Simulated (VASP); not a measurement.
Output of a VASP run:

File OUTCAR:
```
 ion  position               nearest neighbor table
   1  0.000  0.000  0.000-   2 2.20   2 2.20   2 2.20   2 2.20   2 2.20   2 2.20
   2  0.500  0.500  0.500-   1 2.20   1 2.20   1 2.20   1 2.20   1 2.20   1 2.20
  LATTYP: Found a face centered cubic cell.
 ALAT       =     4.3970823146
 Subroutine PRICEL returns:
 Original cell was already a primitive cell.
 Subroutine GETGRP returns: Found 48 space group operations
The static configuration has the point symmetry O_h .
The dynamic configuration has the point symmetry O_h .
 Subroutine INISYM returns: Found 48 space group operations
 Subroutine IBZKPT returns following result:
 Found    104 irreducible k-points:

 Following reciprocal coordinates:
            Coordinates               Weight
  0.000000  0.000000  0.000000      1.000000
  0.071429  0.000000  0.000000      8.000000
  0.142857  0.000000  0.000000      8.000000
  0.214286  0.000000  0.000000      8.000000
  0.285714  0.000000  0.000000      8.000000
  0.357143  0.000000  0.000000      8.000000
  0.428571  0.000000  0.000000      8.000000
  0.500000  0.000000  0.000000      4.000000
  0.071429  0.071429  0.000000      6.000000
  0.142857  0.071429  0.000000     24.000000
  0.214286  0.071429  0.000000     24.000000
  0.285714  0.071429  0.000000     24.000000
  0.357143  0.071429  0.000000     24.000000
  0.428571  0.071429  0.000000     24.000000
  0.500000  0.071429  0.000000     24.000000
 -0.428571  0.071429  0.000000     24.000000
 -0.357143  0.071429  0.000000     24.000000
 -0.285714  0.071429  0.000000     24.000000
 -0.214286  0.071429  0.000000     24.000000
 -0.142857  0.071429  0.000000     24.000000
 -0.071429  0.071429  0.000000     12.000000
  0.142857  0.142857  0.000000      6.000000
  0.214286  0.142857  0.000000     24.000000
  0.285714  0.142857  0.000000     24.000000
  0.357143  0.142857  0.000000     24.000000
  0.428571  0.142857  0.000000     24.000000
  0.500000  0.142857  0.000000     24.000000
 -0.428571  0.142857  0.000000     24.000000
 -0.357143  0.142857  0.000000     24.000000
 -0.285714  0.142857  0.000000     24.000000
 -0.214286  0.142857  0.000000     24.000000
 -0.142857  0.142857  0.000000     12.000000
  0.214286  0.214286  0.000000      6.000000
  0.285714  0.214286  0.000000     24.000000
  0.357143  0.214286  0.000000     24.000000
  0.428571  0.214286  0.000000     24.000000
  0.500000  0.214286  0.000000     24.000000
 -0.428571  0.214286  0.000000     24.000000
 -0.357143  0.214286  0.000000     24.000000
 -0.285714  0.214286  0.000000     24.000000
   k-points           NKPTS =    104   k-points in BZ     NKDIM =    104   number of bands    NBANDS=     11
   number of dos      NEDOS =    301   number of ions     NIONS =      2
   total plane-waves  NPLWV =  21952
   dimension x,y,z NGX =    28 NGY =   28 NGZ =   28
   dimension x,y,z NGXF=    56 NGYF=   56 NGZF=   56
   ions per type =               1   1
   PREC   = accura    normal or accurate (medium, high low for compatibility)
   ISTART =      0    job   : 0-new  1-cont  2-samecut
   ICHARG =      2    charge: 1-file 2-atom 10-const
   ISPIN  =      1    spin polarized calculation?
   LNONCOLLINEAR =      F non collinear calculations
   LSORBIT =      F    spin-orbit coupling
   INIWAV =      1    electr: 0-lowe 1-rand  2-diag
   ENCUT  =  620.0 eV  45.57 Ry    6.75 a.u.   6.31  6.31  6.31*2*pi/ulx,y,z
   NELM   =    100;   NELMIN=  2; NELMDL= -5     # of ELM steps
   EDIFF  = 0.1E-05   stopping-criterion for ELM
   LREAL  =      F    real-space projection
   NLSPLINE    = F    spline interpolate recip. space projectors
   LMAXMIX     =    6 max onsite mixed and CHGCAR
   VOSKOWN=      0    Vosko Wilk Nusair interpolation
   EDIFFG = -.2E-01   stopping-criterion for IOM
   NSW    =     40    number of steps for IOM
   NBLOCK =      1;   KBLOCK =     40    inner block; outer block
   IBRION =      2    ionic relax: 0-MD 1-quasi-New 2-CG
...
```

OSZICAR:
```
       N       E                     dE             d eps       ncg     rms          rms(c)
DAV:   1     0.889527064903E+02    0.88953E+02   -0.92460E+03  2288   0.154E+03
DAV:   2    -0.219890410051E+02   -0.11094E+03   -0.10610E+03  2621   0.348E+02
DAV:   3    -0.255427118835E+02   -0.35537E+01   -0.34773E+01  2924   0.542E+01
DAV:   4    -0.255950388675E+02   -0.52327E-01   -0.51871E-01  2707   0.580E+00
DAV:   5    -0.255957495062E+02   -0.71064E-03   -0.71043E-03  2833   0.589E-01    0.272E+01
DAV:   6    -0.221985414401E+02    0.33972E+01   -0.15430E+01  2483   0.322E+01    0.107E+01
DAV:   7    -0.221515927068E+02    0.46949E-01   -0.29732E-01  2498   0.515E+00    0.637E+00
DAV:   8    -0.221279759643E+02    0.23617E-01   -0.55959E-02  2496   0.228E+00    0.381E-01
DAV:   9    -0.221268922310E+02    0.10837E-02   -0.95695E-03  2593   0.652E-01    0.181E-01
DAV:  10    -0.221266795029E+02    0.21273E-03   -0.14983E-03  2563   0.377E-01    0.292E-02
DAV:  11    -0.221266696418E+02    0.98610E-05   -0.46815E-05  2664   0.794E-02    0.176E-02
DAV:  12    -0.221266669957E+02    0.26462E-05   -0.78687E-06  2676   0.297E-02    0.735E-03
DAV:  13    -0.221266667364E+02    0.25931E-06   -0.22145E-07  1219   0.621E-03
   1 F= -.19473569E+02 E0= -.19473433E+02  d E =-.194736E+02
```

**OUTCAR**
```
------------------------ aborting loop because EDIFF is reached ----------------------------------------
  FORCE on cell =-STRESS in cart. coord.  units (eV):
  Direction    XX          YY          ZZ          XY          YZ          ZX
  --------------------------------------------------------------------------------------
  Total        2.6512277      2.6512277      2.6512277     -0.0000000      0.0000000      0.0000000
  in kB      199.8590518    199.8590518    199.8590518     -0.0000000      0.0000000      0.0000000
  external PRESSURE =      -0.1409482 kB  Pullay stress =     200.0000000 kB
  volume of cell :       21.25
      direct lattice vectors                 reciprocal lattice vectors
     0.000000000  2.198541157  2.198541157    -0.227423534  0.227423534  0.227423534
     2.198541157  0.000000000  2.198541157     0.227423534 -0.227423534  0.227423534
     2.198541157  2.198541157  0.000000000     0.227423534  0.227423534 -0.227423534
  FREE ENERGIE OF THE ION-ELECTRON SYSTEM (eV)
  ---------------------------------------------------
  free  energy   TOTEN  =       -22.1266667364 eV

  energy  without entropy=      -22.1262585306  energy(sigma->0) =      -22.12653067
  enthalpy is  TOTEN    =       -19.4735692425 eV   P V=        2.6530974938

 reached required accuracy - stopping structural energy minimisation
```
(Selected blocks of OUTCAR.)

File POSCAR:
```
TaC
1
    0.0000000000     2.1985411573     2.1985411573
    2.1985411573     0.0000000000     2.1985411573
    2.1985411573     2.1985411573    -0.0000000000
Ta C
1 1
Direct
  0.0000000000   0.0000000000   1.0000000000
  0.5000000000   0.5000000000   0.5000000000
```

Task: Write an INCAR and KPOINTS that could have produced this output.

Result: One answer among several that fit: the input of the run itself, PBE GGA, plane waves, VASP's PBE PAW potentials (set 64).

INCAR:
```
ALGO=Normal
EDIFF=1E-6
EDIFFG=-0.02
ENCUT=620
GGA=PE
IBRION=2
ISIF=3
ISMEAR=1
LASPH=.TRUE.
LCHARG=.FALSE.
LMAXMIX=6
LREAL=.FALSE.
LWAVE=.FALSE.
NELM=100
NSW=40
PREC=Accurate
PSTRESS=200
SIGMA=0.1
SYSTEM=TaC
```

KPOINTS:
```
Automatic mesh
0
Gamma
14 14 14
0 0 0
```

POTCAR, in this order: Ta_pv C (PBE.64 set). Program: vasp_std.

The compound is TaC in the rock salt structure. It was relaxed first under an external pressure of 20 GPa. The electron count is odd and the run is not spin-polarised, which forces a metal.
